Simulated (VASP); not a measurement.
Method: HSE06 screened hybrid, VASP's PBE PAW potentials (set 64) (plane waves; VASP).

Input for VASP

File POSCAR:
```
Ti24O47
1
    9.3140107706     0.0000000000     0.0000000000
    0.0000000000     9.3140107706     0.0000000000
    0.0000000000     0.0000000000     8.9087617587
Ti O
24 47
Direct
  0.2487321246   0.2512035672   0.0000256340
  0.9943248766   0.0055243990   0.1624884785
  0.2496493069   0.2510052821   0.3334062550
  0.9945668237   0.0058218200   0.5048342659
  0.2488659258   0.2513557897   0.6671306339
  0.0089002821   0.9915261417   0.8336178107
  0.2509376238   0.7492926234   0.0025687114
  0.9990639167   0.4994790326   0.1672580504
  0.2293184499   0.7711980942   0.3336165637
  0.9992807861   0.4996572873   0.4999019179
  0.2508940362   0.7493145034   0.6649958922
  0.9998194888   0.5022753582   0.8335809994
  0.7570293176   0.2431468526   0.9979870064
  0.5009506950   0.0013151509   0.1672909666
  0.7515762537   0.2490248106   0.3337073340
  0.5007695698   0.0011864873   0.4998418415
  0.7570509492   0.2431564274   0.6692214337
  0.4978308703   0.0003223311   0.8336043593
  0.7489009076   0.7514364080   0.9999884374
  0.5172825038   0.4828483704   0.1478541423
  0.7490000152   0.7503081162   0.3336935077
  0.5172167738   0.4828633447   0.5193129665
  0.7490511601   0.7516227698   0.6671419785
  0.4902136966   0.5101690218   0.8336443903
  0.3492032770   0.3547053376   0.1694558912
  0.1502365360   0.1525845913   0.1666136749
  0.3997398490   0.0975290031   0.0011092526
  0.0972721512   0.4021228451   0.0006438796
  0.3491604300   0.3547402422   0.4976911372
  0.1502304507   0.1525707224   0.5005792672
  0.3989322621   0.0973950547   0.3335988206
  0.0944130345   0.3994704536   0.3336073843
  0.3481785330   0.3504411402   0.8335744767
  0.1514457685   0.1511522361   0.8335625331
  0.3997384056   0.0975611434   0.6660881960
  0.0972802750   0.4021181961   0.6665763806
  0.3528677303   0.8407553443   0.1727132381
  0.1595631015   0.6474544446   0.1728110263
  0.4043075770   0.5958842065   0.0067099581
  0.1017086778   0.8985763879   0.0046117038
  0.3528586418   0.8407522410   0.4945685089
  0.1595764105   0.6474648359   0.4944182966
  0.0922903119   0.9080120810   0.3336487247
  0.3509551024   0.8439889345   0.8335730207
  0.1562625978   0.6493565971   0.8336373516
  0.4042803515   0.5959762458   0.6605274577
  0.1017117764   0.8985702262   0.6626512555
  0.8438929545   0.3518631984   0.1664138666
  0.6484983400   0.1564149171   0.1665160952
  0.9021305423   0.0982225880   0.9967208715
  0.6016736516   0.3984262343   0.9897058822
  0.8439294917   0.3518488132   0.5008348042
  0.6484764453   0.1563932435   0.5006843999
  0.8975835611   0.1028287040   0.3336560117
  0.5898826788   0.4104633568   0.3336089312
  0.8489226724   0.3484622648   0.8336020436
  0.6518944705   0.1512128975   0.8336310534
  0.9021155326   0.0981786431   0.6705558023
  0.6016238277   0.3984328743   0.6774967513
  0.8476358620   0.8500452963   0.1666971472
  0.6454914759   0.6510304185   0.1693828114
  0.9027713991   0.6006340037   0.0011535636
  0.5981662663   0.9029207994   0.0006372450
  0.8476836801   0.8500374377   0.5005346817
  0.6454946106   0.6510534762   0.4977724556
  0.9028097661   0.6013477182   0.3336011472
  0.6008634173   0.9058500982   0.3336137910
  0.8491111003   0.8488311368   0.8336571351
  0.6498593246   0.6519464165   0.8336228621
  0.9028005358   0.6006394046   0.6660929710
  0.5981427881   0.9029555587   0.6665596627
```

**KPOINTS**
```
Automatic mesh
0
Gamma
1 1 1
0 0 0
```

**INCAR**
```
# general
SYSTEM   = Ti24O47
PREC     = Normal
ENCUT    = 400   # plane-wave cut-off (eV)
LREAL    = Auto
LASPH    = .TRUE.
ISYM     = 0
NELECT   = 379.0

# electronic loop
EDIFF    = 1E-5
NELM     = 50   # most electronic steps
NELMIN   = 4
ALGO     = Normal
LMAXMIX  = 4   # l cut-off of mixed one-centre charges

# smearing
ISMEAR   = 0
SIGMA    = 0.05   # width (eV)

# functional
GGA      = PE
LHFCALC  = .TRUE.
AEXX     = 0.25
HFSCREEN = 0.2
PRECFOCK = Fast

# spin
ISPIN    = 2   # spin-polarised
NUPDOWN  = 1

# ions
ISIF     = 0

# output
LWAVE    = .FALSE.
LCHARG   = .FALSE.
LORBIT   = 10
```

POTCAR, in this order: Ti O (PBE.64 set). Program: vasp_gam. Read from the step before: WAVECAR. The INCAR's line for the spin-polarised start is left out here.

The resulting files:

**OSZICAR**
```
       N       E                     dE             d eps       ncg     rms          rms(c)
DAV:   1    -0.769477611960E+03   -0.76948E+03   -0.59608E+01   920   0.257E+01    0.208E+01
DAV:   2    -0.765822979951E+03    0.36546E+01   -0.12196E+01  1016   0.106E+01    0.630E+00
DAV:   3    -0.766110689109E+03   -0.28771E+00   -0.38849E+00  1200   0.522E+00    0.348E+00
DAV:   4    -0.765942966463E+03    0.16772E+00   -0.79802E-01  1208   0.225E+00    0.107E+00
DAV:   5    -0.765965477743E+03   -0.22511E-01   -0.18309E-01  1120   0.952E-01    0.731E-01
DAV:   6    -0.765957695330E+03    0.77824E-02   -0.51602E-02  1256   0.642E-01    0.332E-01
DAV:   7    -0.765958898279E+03   -0.12029E-02   -0.80538E-03  1184   0.234E-01    0.250E-01
DAV:   8    -0.765958670498E+03    0.22778E-03   -0.45245E-03  1292   0.170E-01    0.117E-01
DAV:   9    -0.765958829763E+03   -0.15926E-03   -0.14830E-03  1204   0.851E-02    0.896E-02
DAV:  10    -0.765958933979E+03   -0.10422E-03   -0.10901E-03  1172   0.696E-02    0.795E-02
DAV:  11    -0.765959029084E+03   -0.95105E-04   -0.77613E-04  1128   0.587E-02    0.716E-02
DAV:  12    -0.765959109824E+03   -0.80739E-04   -0.64897E-04  1144   0.510E-02    0.659E-02
DAV:  13    -0.765959177735E+03   -0.67911E-04   -0.53299E-04  1080   0.443E-02    0.612E-02
DAV:  14    -0.765959233660E+03   -0.55925E-04   -0.45871E-04  1092   0.412E-02    0.570E-02
DAV:  15    -0.765959280564E+03   -0.46904E-04   -0.38427E-04  1044   0.376E-02    0.528E-02
DAV:  16    -0.765959319355E+03   -0.38791E-04   -0.32156E-04  1036   0.344E-02    0.487E-02
DAV:  17    -0.765959351882E+03   -0.32527E-04   -0.27066E-04  1008   0.315E-02    0.447E-02
DAV:  18    -0.765959379120E+03   -0.27237E-04   -0.22709E-04  1000   0.287E-02    0.411E-02
DAV:  19    -0.765959401879E+03   -0.22760E-04   -0.19223E-04   980   0.265E-02    0.376E-02
DAV:  20    -0.765959420942E+03   -0.19063E-04   -0.16014E-04   972   0.242E-02    0.346E-02
DAV:  21    -0.765959436874E+03   -0.15932E-04   -0.13624E-04   940   0.223E-02    0.316E-02
DAV:  22    -0.765959450147E+03   -0.13273E-04   -0.11199E-04   884   0.204E-02    0.290E-02
DAV:  23    -0.765959461210E+03   -0.11062E-04   -0.96173E-05   876   0.187E-02    0.266E-02
DAV:  24    -0.765959470504E+03   -0.92938E-05   -0.79178E-05   848   0.170E-02
   1 F= -.76595947E+03 E0= -.76595947E+03  d E =-.810542E-12  mag=     1.0000
```

OUTCAR:
```
------------------------ aborting loop because EDIFF is reached ----------------------------------------
  volume of cell :      772.84
      direct lattice vectors                 reciprocal lattice vectors
     9.314010771  0.000000000  0.000000000     0.107365132  0.000000000  0.000000000
     0.000000000  9.314010771  0.000000000     0.000000000  0.107365132  0.000000000
     0.000000000  0.000000000  8.908761759     0.000000000  0.000000000  0.112249045
 POSITION                                       TOTAL-FORCE (eV/Angst)
 -----------------------------------------------------------------------------------
      2.31669      2.33971      0.00023        -0.205192     -0.171311     -0.117697
      9.26115      0.05145      1.44757         0.009571     -0.027206     -0.286163
      2.32524      2.33787      2.97024        -0.138973     -0.143621      0.011316
      9.26341      0.05422      4.49745         0.016843     -0.027777      0.283988
      2.31794      2.34113      5.94331        -0.206501     -0.179060      0.101963
      0.08290      9.23509      7.42650        -0.126684      0.106872      0.000779
      2.33724      6.97892      0.02288        -0.374281      0.371370     -0.049975
      9.30529      4.65215      1.49006        -0.036054     -0.045876     -0.034040
      2.13587      7.18295      2.97211        -0.417936      0.405845      0.005579
      9.30731      4.65381      4.45351        -0.037906     -0.052551      0.033536
      2.33683      6.97912      5.92429        -0.366562      0.369751      0.044983
      9.31233      4.67820      7.42617        -0.050829     -0.037021      0.005144
      7.05098      2.26467      8.89083         0.348964     -0.349310     -0.116987
      4.66586      0.01225      1.49036         0.057772      0.030498     -0.028910
      7.00019      2.31942      2.97292         0.313766     -0.323849      0.005305
      4.66417      0.01105      4.45297         0.057174      0.027223      0.041458
      7.05118      2.26476      5.96193         0.339152     -0.337451      0.115399
      4.63680      0.00300      7.42638         0.051255      0.045346     -0.001918
      6.97527      6.99889      8.90866         0.184683      0.211108     -0.103176
      4.81797      4.49725      1.31720         0.238183     -0.234480     -0.174724
      6.97619      6.98838      2.97280         0.152626      0.145195     -0.006476
      4.81736      4.49739      4.62644         0.237504     -0.232227      0.195487
      6.97667      7.00062      5.94341         0.180565      0.210020      0.107294
      4.56586      4.75172      7.42674        -0.137035      0.143323     -0.011745
      3.25248      3.30373      1.50964         0.064951     -0.024385     -0.030132
      1.39930      1.42117      1.48432         0.264330      0.269686      0.039014
      3.72318      0.90839      0.00988         0.250100     -0.202817      0.009271
      0.90599      3.74538      0.00574        -0.197103      0.242395      0.028875
      3.25208      3.30405      4.43381         0.068400     -0.021932      0.031966
      1.39925      1.42105      4.45954         0.265881      0.272373     -0.039072
      3.71566      0.90714      2.97195         0.221730     -0.176390     -0.002786
      0.87936      3.72067      2.97203        -0.151214      0.239096     -0.001491
      3.24294      3.26401      7.42612         0.026643      0.088455      0.001881
      1.41057      1.40783      7.42601         0.381695      0.367931      0.002018
      3.72317      0.90869      5.93402         0.250501     -0.203243     -0.008305
      0.90607      3.74533      5.93837        -0.197667      0.244626     -0.029754
      3.28661      7.83080      1.53866        -0.220124     -0.117871     -0.009219
      1.48617      6.03040      1.53953         0.120437      0.222755     -0.014578
      3.76573      5.55007      0.05978         0.427766     -0.425999     -0.225568
      0.94732      8.36935      0.04108         0.266680     -0.264335      0.160756
      3.28653      7.83078      4.40599        -0.221191     -0.116347      0.002192
      1.48630      6.03049      4.40465         0.116212      0.218477      0.012203
      0.85959      8.45723      2.97240         0.285599     -0.282135     -0.002175
      3.26880      7.86092      7.42610        -0.126962     -0.153912      0.005070
      1.45543      6.04811      7.42668         0.155721      0.125178      0.000214
      3.76547      5.55093      5.88448         0.435735     -0.437847      0.228485
      0.94734      8.36929      5.90340         0.261030     -0.261132     -0.161121
      7.86003      3.27726      1.48254        -0.085949     -0.108584      0.044142
      6.04012      1.45685      1.48345         0.105387      0.082717      0.038350
      8.40245      0.91485      8.87955        -0.230634      0.230073      0.262770
      5.60399      3.71095      8.81705        -0.461731      0.464800      0.304233
      7.86037      3.27712      4.46182        -0.089411     -0.110525     -0.044803
      6.03992      1.45665      4.46048         0.111170      0.087681     -0.037839
      8.36010      0.95775      2.97246        -0.144837      0.145284     -0.003459
      5.49417      3.82306      2.97204        -0.246634      0.244340     -0.000815
      7.90687      3.24558      7.42636        -0.115447     -0.115770      0.000172
      6.07175      1.40840      7.42662         0.115502      0.119753     -0.000757
      8.40231      0.91444      5.97382        -0.234121      0.233168     -0.261813
      5.60353      3.71101      6.03566        -0.461591      0.466203     -0.309925
      7.89489      7.91733      1.48507        -0.264366     -0.257460      0.032303
      6.01211      6.06370      1.50899         0.017907     -0.072888     -0.024800
      8.40842      5.59431      0.01028         0.208895     -0.260139      0.006591
      5.57133      8.40981      0.00568        -0.251955      0.207004      0.029453
      7.89533      7.91726      4.45914        -0.267799     -0.259511     -0.033663
      6.01214      6.06392      4.43454         0.018589     -0.072202      0.027026
      8.40878      5.60096      2.97197         0.182437     -0.229209      0.000615
      5.59645      8.43710      2.97209        -0.250076      0.155972     -0.002914
      7.90863      7.90602      7.42685        -0.362019     -0.373813     -0.005198
      6.05280      6.07224      7.42655        -0.094956     -0.029644     -0.000913
      8.40869      5.59436      5.93406         0.207698     -0.257934     -0.009518
      5.57111      8.41014      5.93822        -0.245316      0.203249     -0.027406
 -----------------------------------------------------------------------------------
    total drift:                                0.012779     -0.057367     -0.027658
  FREE ENERGIE OF THE ION-ELECTRON SYSTEM (eV)
  ---------------------------------------------------
  free  energy   TOTEN  =      -765.9594705036 eV

  energy  without entropy=     -765.9594705036  energy(sigma->0) =     -765.95947050

  exchange ACFDT corr.  =         0.00000000  see jH, gK, PRB 81, 115126

 total charge

# of ion       s       p       d       tot
------------------------------------------
    1        0.540   1.052   2.425   4.017
    2        0.555   1.055   2.488   4.098
    3        0.545   1.066   2.427   4.038
    4        0.555   1.056   2.489   4.099
    5        0.540   1.053   2.424   4.017
    6        0.539   1.008   2.506   4.052
    7        0.548   1.073   2.427   4.048
    8        0.547   1.080   2.431   4.059
    9        0.595   1.080   2.678   4.352
   10        0.547   1.080   2.431   4.058
   11        0.548   1.073   2.428   4.049
   12        0.545   1.076   2.427   4.048
   13        0.563   1.098   2.501   4.162
   14        0.547   1.080   2.431   4.058
   15        0.552   1.073   2.455   4.079
   16        0.547   1.080   2.431   4.059
   17        0.563   1.098   2.501   4.161
...
```
(Selected blocks of OUTCAR.)

File OUTCAR:
```
 val. band max:        3.2505105659   @ k =   0.0000   0.0000   0.0000

 cond. band min:       3.7589235313   @ k =   0.0000   0.0000   0.0000


 Fermi energy:         3.4513779493

 spin component 1

 k-point     1 :       0.0000    0.0000    0.0000
  band No.  band energies     occupation
      1     -19.2468      1.00000
      2     -18.8143      1.00000
      3     -18.6230      1.00000
      4     -18.6016      1.00000
      5     -18.5587      1.00000
      6     -18.4317      1.00000
      7     -18.4308      1.00000
      8     -18.4202      1.00000
      9     -18.3892      1.00000
     10     -18.3418      1.00000
     11     -18.2624      1.00000
     12     -18.1198      1.00000
     13     -18.0720      1.00000
     14     -18.0296      1.00000
     15     -18.0055      1.00000
     16     -17.9859      1.00000
     17     -17.9722      1.00000
     18     -17.9709      1.00000
     19     -17.9586      1.00000
     20     -17.9520      1.00000
     21     -17.9271      1.00000
     22     -17.8972      1.00000
     23     -17.8579      1.00000
     24     -17.8425      1.00000
     25     -17.7494      1.00000
     26     -17.7473      1.00000
     27     -17.7401      1.00000
     28     -17.7300      1.00000
     29     -17.7132      1.00000
     30     -17.6946      1.00000
     31     -17.6630      1.00000
     32     -17.6413      1.00000
     33     -17.6254      1.00000
     34     -17.6143      1.00000
     35     -17.6074      1.00000
     36     -17.5974      1.00000
     37     -17.5914      1.00000
     38     -17.5901      1.00000
     39     -17.5855      1.00000
     40     -17.5341      1.00000
     41     -17.5087      1.00000
     42     -17.5048      1.00000
     43     -17.5012      1.00000
     44     -17.4977      1.00000
     45     -17.4719      1.00000
     46     -17.3767      1.00000
     47     -17.3273      1.00000
     48      -5.5363      1.00000
     49      -5.2720      1.00000
...
```

The cell is charged, with a uniform compensating background. The supercell is sampled at Γ alone, which is coarse: total energies, pressure and levels can be off, energies of defects by several tenths of an eV. The run has a spin-polarised start.

The cell is a supercell of rutile TiO2 with one oxygen atom removed, charge -1. The total moment is held at 1 μB, so this run doesn't show whether a state with more unpaired electrons is lower. The "val. band max" is the highest level filled by the excess electrons, not the top of the O 2p band, so its distance to the "cond. band min" isn't the band gap of TiO2. The cell's shape comes from a PBE relaxation. The atoms are held fixed in this run and forces of up to 0.73 eV/Å remain, so it isn't the relaxed HSE06 structure, in which excess electrons can localise on single Ti atoms and their levels can shift.
